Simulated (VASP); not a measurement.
Energy against volume of TaC (rock salt). These are vdW-DF2, VASP's PBE PAW potentials (set 64) (plane waves; VASP) values and carry that method's errors. Numerical set-up: 520 eV cut-off, 14×14×14 Γ-centred mesh, first-order Methfessel-Paxton smearing of 0.10 eV, potentials Ta_pv C.

| V (Å³/atom) | E (eV/atom) |
|---|---|
| 11.479 | -8.21337 |
| 11.835 | -8.22346 |
| 12.190 | -8.21467 |
| 12.545 | -8.18980 |

Fit these four points and predict the energy of the run at 11.124 Å³/atom.

A cubic in V^(−2/3), the third-order Birch-Murnaghan form, passes through the four points with V0 = 11.84 Å³/atom and B0 = 282 GPa, and gives -8.1813 eV/atom there. The run gave -8.1811 eV/atom, +0.1 meV/atom from the fit; all five points give B0 = 283 GPa.

The compound is TaC in the rock salt structure. It was relaxed first, which changed the volume by +7 %.
